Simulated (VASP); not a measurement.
# SbAsPtSe2 in VASP: single point with HSE06

Aim: the single point of SbAsPtSe2 with HSE06.

All numbers are computed with VASP 6.6.1; they aren't measurements. Logs are shortened: lines on timing, memory, paths and dates and some standing lists are left out, and cuts for length are marked.

## Step 1: The cell of the first run

The cell holds a slab with vacuum, 5 atoms: a = 3.816 Å, b = 3.816 Å, c = 36.000 Å, α = 90.00°, β = 90.00°, γ = 120.00°.

## Step 2: Single point, HSE06

POSCAR

```
SbAsPtSe2
1.0
    3.8158649878      0.0000000000      0.0000000000
   -1.9079324939      3.3046360168      0.0000000000
    0.0000000000      0.0000000000     36.0000000000
Pt Se As Sb
1 2 1 1
Direct
    0.0000000000      0.0000000000      0.4471744721
    0.3333333333      0.6666666667      0.4819514675
    0.6666666667      0.3333333333      0.4114037172
    0.0000000000      0.0000000000      0.5885962828
    0.6666666667      0.3333333333      0.5471341753
```

INCAR.step1

```
SYSTEM = SbAsPtSe2
PREC     = Accurate       ! precision mode
ENCUT    = 520            ! plane-wave cutoff, eV
EDIFF    = 1E-5           ! SCF threshold, eV
ISMEAR   = -1             ! smearing method
SIGMA    = 0.03           ! smearing width, eV
LREAL    = .False.        ! projectors in reciprocal space
LASPH    = .True.         ! aspherical terms in the spheres
NELM     = 100            ! most SCF steps
ALGO     = Normal         ! electronic algorithm
ISIF     = 2              ! what is computed and relaxed
LWAVE    = .True.         ! write WAVECAR
LCHARG   = .False.        ! write CHGCAR
LDIPOL   = .True.       
IDIPOL   = 3            
DIPOL    = 0.5 0.5 0.495
NBANDS   = 24             ! bands
GGA      = PE             ! functional
LUSENCCL = .False.
```

INCAR.step2

```
SYSTEM = SbAsPtSe2
PREC     = Accurate       ! precision mode
ENCUT    = 520            ! plane-wave cutoff, eV
EDIFF    = 1E-6           ! SCF threshold, eV
ISMEAR   = -1             ! smearing method
SIGMA    = 0.03           ! smearing width, eV
LREAL    = .False.        ! projectors in reciprocal space
LASPH    = .True.         ! aspherical terms in the spheres
NELM     = 100            ! most SCF steps
ALGO     = Normal         ! electronic algorithm
ISIF     = 2              ! what is computed and relaxed
LWAVE    = .False.        ! write WAVECAR
LCHARG   = .False.        ! write CHGCAR
LDIPOL   = .True.       
IDIPOL   = 3            
DIPOL    = 0.5 0.5 0.495
GGA      = PE             ! functional
LHFCALC  = .True.         ! exact exchange
HFSCREEN = 0.2079         ! screening, 1/A
PRECFOCK = Fast         
NBANDS   = 24             ! bands
ISTART   = 1            
LUSENCCL = .False.
```

KPOINTS

```
regular mesh
0
Gamma
  3 3 1
  0 0 0
```

Potentials or basis: VASP PAW PBE potentials, release 64 (Pt, Se, As, Sb).

Started as:

```sh
cat potpaw_PBE.64/Pt/POTCAR potpaw_PBE.64/Se/POTCAR potpaw_PBE.64/As/POTCAR potpaw_PBE.64/Sb/POTCAR > POTCAR
cp INCAR.step1 INCAR
mpirun -np 1 vasp_std > vasp.out
cp INCAR.step2 INCAR
mpirun -np 1 vasp_std > vasp.out
```

OUTCAR:

```text
SYSTEM = SbAsPtSe2
   PREC = Accurate
   ENCUT = 520
   EDIFF = 1E-6
   ISMEAR = -1
   LREAL = .False.
   LASPH = .True.
   NELM = 100
   ISIF = 2
   GGA = PE
   LHFCALC = .True.
   HFSCREEN = 0.2079
   PRECFOCK = Fast
   ISTART = 1

 ion  position               nearest neighbor table
   1  0.000  0.000  0.447-   2 2.53   2 2.53   2 2.53   3 2.55   3 2.55   3 2.55
   2  0.333  0.667  0.482-   1 2.53   1 2.53   1 2.53   5 3.22   5 3.22   5 3.22
   3  0.667  0.333  0.411-   1 2.55   1 2.55   1 2.55
   4  0.000  0.000  0.589-   5 2.66   5 2.66   5 2.66
   5  0.667  0.333  0.547-   4 2.66   4 2.66   4 2.66   2 3.22   2 3.22   2 3.22

  LATTYP: Found a hexagonal cell.
 ALAT       =     3.8158649878
 C/A-ratio  =     9.4342960548

  Lattice vectors:

 A1 = (   3.8158649878,   0.0000000000,   0.0000000000)
 A2 = (  -1.9079324939,   3.3046360168,   0.0000000000)
 A3 = (   0.0000000000,   0.0000000000,  36.0000000000)

Analysis of symmetry for initial positions (statically):
=====================================================================
 Subroutine PRICEL returns:
 Original cell was already a primitive cell.

 Routine SETGRP: Setting up the symmetry group for a
 hexagonal supercell.

 Subroutine GETGRP returns: Found  6 space group operations
 (whereof  6 operations were pure point group operations)
 out of a pool of 24 trial point group operations.

The static configuration has the point symmetry C_3v.

Analysis of symmetry for dynamics (positions and initial velocities):
=====================================================================
 Subroutine PRICEL returns:
 Original cell was already a primitive cell.

 Routine SETGRP: Setting up the symmetry group for a
 hexagonal supercell.

 Subroutine GETGRP returns: Found  6 space group operations
 (whereof  6 operations were pure point group operations)
 out of a pool of 24 trial point group operations.

The dynamic configuration has the point symmetry C_3v.

 Subroutine INISYM returns: Found  6 space group operations
 (whereof  6 operations are pure point group operations),
 and found     1 'primitive' translations

----------------------------------------------------------------------------------------

                                     Primitive cell

  volume of cell :     453.9616

[... 83 lines left out ...]
   NELECT =      32.0000    total number of electrons
   NUPDOWN=      -1.0000    fix difference up-down
   EMIN   =  10.00;   EMAX   =-10.00  energy-range for DOS
   EFERMI =   0.00;   METHOD = LEGACY
   ISMEAR =    -1;   SIGMA  =   0.03  broadening in eV -4-tet -1-fermi 0-gaus
   EFERMI_NEDOS =   21; number of points for ismear=-14 and -15
   IALGO  =     38    algorithm
   IMIX   =      1    mixing-type and parameters
     AMIX     =   0.40;   BMIX     =  1.00
     AMIX_MAG =   1.60;   BMIX_MAG =  1.00
  volume/ion in A,a.u.               =      90.79       612.70
  Fermi-wavevector in a.u.,A,eV,Ry     =   0.676267  1.277960  6.222456  0.457338
  Thomas-Fermi vector in A             =   1.753530
   LORBIT       =      0    0 simple, 1 ext, 2 COOP (PROOUT), +10 PAW based schemes
   GGA     = PE    functional components
   LHFCALC =     T    Hartree Fock is set to
   PRECFOCK=fast      Normal, Fast or Accurate (Low or Medium for compatibility)
   ENCUT4O =  -1.0   cutoff for four orbital integrals eV
   NKREDX  =     1    reduce k-point grid by
   NKREDY  =     1    reduce k-point grid by
   NKREDZ  =     1    reduce k-point grid by
   AEXX    =    0.2500 exact exchange contribution
   HFSCREEN=    0.2079 screening length (either q_TF or 0.3 A-1)
   HFSCREENC=   0.2079 screening length for correlation (either q_TF or 0.3 A-1)
   ENCUTFOCK=  -1.0 apply spherical cutoff to Coloumb kernel
   IVDW    =     0    specifies the selected vdW correction
   LEPSILON=     F    determine dielectric tensor
   LRPA    =     F    only Hartree local field effects (RPA)
 non-spin polarized calculation
  energy-cutoff  :      520.00
  volume of cell :      453.96
 maximum number of plane-waves:     12297
  NGX = 16; NGY = 16; NGZ =150

 number of electron      32.0000000 magnetization

 dipolmoment           0.000000      0.000000      0.011664 electrons x Angstroem

 Free energy of the ion-electron system (eV)
  ---------------------------------------------------
  ext. energy  EPLUGINS =         0.00000000
  ---------------------------------------------------
  free energy    TOTEN  =       -27.41856206 eV

  energy without entropy =      -27.41554276  energy(sigma->0) =      -27.41705241

 E-fermi :  -1.8220     XC(G=0):  -2.4828

 val. band max:       -1.9116717727   @ k =   0.0000   0.0000   0.0000
 cond. band min:      -1.7042770377   @ k =   0.3333   0.3333   0.0000
 fundamental gap:      0.2073947349
 Fermi energy:        -1.8220411544

 k-point     1 :       0.0000    0.0000    0.0000
  band No.  band energies     occupation
      1     -19.1108      2.00000
      2     -17.2541      2.00000
      3     -16.4289      2.00000
      4     -10.7428      2.00000
      5      -9.3855      2.00000
      6      -9.3855      2.00000
[... 70 lines left out ...]
     23       5.4378      0.00000
     24       5.7755      0.00000

------------------------ aborting loop because EDIFF is reached ----------------------------------------

 vacuum level on the upper side and lower side of the slab       (xc-potential included)         0.086        -0.079

  FORCE on cell =-STRESS in cart. coord.  units (eV):
  Direction    XX          YY          ZZ          XY          YZ          ZX
  --------------------------------------------------------------------------------------
  -------------------------------------------------------------------------------------
  Total       -0.3244965     -0.3244965     -0.9223318     -0.0000000      0.0000000      0.0000000
  in kB       -1.1452530     -1.1452530     -3.2552071     -0.0000000      0.0000000      0.0000000
  external PRESSURE =      -1.8485710 kB  Pullay stress =       0.0000000 kB

 VOLUME and BASIS-vectors are now :
 -----------------------------------------------------------------------------
  energy-cutoff  :      520.00
  volume of cell :      453.96
      direct lattice vectors                 reciprocal lattice vectors
     3.815864988  0.000000000  0.000000000     0.262063779  0.151302594 -0.000000000
    -1.907932494  3.304636017  0.000000000     0.000000000  0.302605187  0.000000000
     0.000000000  0.000000000 36.000000000     0.000000000 -0.000000000  0.027777778

 POSITION                                       TOTAL-FORCE (eV/Angst)
 -----------------------------------------------------------------------------------
      0.00000      0.00000     16.09828         0.000000     -0.000000     -0.372611
     -0.00000      2.20309     17.35025        -0.000000      0.000000     -0.599944
      1.90793      1.10155     14.81053        -0.000000      0.000000      0.613903
      0.00000      0.00000     21.18947         0.000000      0.000000     -0.420991
      1.90793      1.10155     19.69683         0.000000      0.000000      0.779642
 -----------------------------------------------------------------------------------
    total drift:                               -0.000001      0.000001      0.000519

  FREE ENERGIE OF THE ION-ELECTRON SYSTEM (eV)
  ---------------------------------------------------
  free  energy   TOTEN  =       -27.4185620574 eV

  energy  without entropy=      -27.4155427561  energy(sigma->0) =      -27.41705241

 vacuum level on the upper side and lower side of the slab         2.817         2.647
```

OSZICAR.step1:

```text
N       E                     dE             d eps       ncg     rms          rms(c)
DAV:   1     0.240266069130E+03    0.24027E+03   -0.99011E+03   144   0.956E+02
DAV:   2     0.701297993618E+01   -0.23325E+03   -0.21804E+03   216   0.166E+02
DAV:   3    -0.229780205869E+02   -0.29991E+02   -0.29312E+02   192   0.707E+01
[... 14 lines left out ...]
DAV:  18    -0.225664552689E+02   -0.28290E-04   -0.73778E-06   144   0.173E-02    0.720E-03
DAV:  19    -0.225664889752E+02   -0.33706E-04   -0.36024E-06   128   0.120E-02    0.102E-02
DAV:  20    -0.225665188067E+02   -0.29831E-04   -0.55116E-06   128   0.129E-02    0.495E-03
DAV:  21    -0.225665312761E+02   -0.12469E-04   -0.17135E-06   144   0.486E-03    0.386E-03
DAV:  22    -0.225665409504E+02   -0.96743E-05   -0.45310E-07   128   0.268E-03
   1 F= -.22566541E+02 E0= -.22558721E+02  d E =-.156399E-01
```

Run time: 3.6 min. Hardware: 1 × NVIDIA H100 80GB with 1 thread of AMD EPYC 7R13 (Zen 3), shared host; peak memory 1.5 GiB.

Results:

```yaml
Free_energy: -27.4186 eV
Largest_force: 0.780 eV/Å
Band_gap_on_the_k_mesh: 0.21 eV (least direct gap 1.39 eV)
```

Forces in eV/Å, atoms in the order of the input:
```
Pt   0.000  0.000 -0.373
Se   0.000  0.000 -0.600
Se   0.000  0.000  0.614
As   0.000  0.000 -0.421
Sb   0.000  0.000  0.780
```

Levels at points of the mesh, in eV from the valence-band top:
```csv
k point,band 12,band 13,band 14,band 15,band 16,band 17,band 18,band 19,band 20,band 21
"(0.00, 0.00, 0.00)",-2.11,-2.11,-0.99,-0.99,0.00,1.39,1.39,2.03,3.19,3.19
```

Caveat: the k points lie up to 0.63 Å⁻¹ apart; the PAW data sets were made with another functional, which shifts forces and pressure a little; spin-orbit coupling is left out, which moves the levels of the heavy elements.
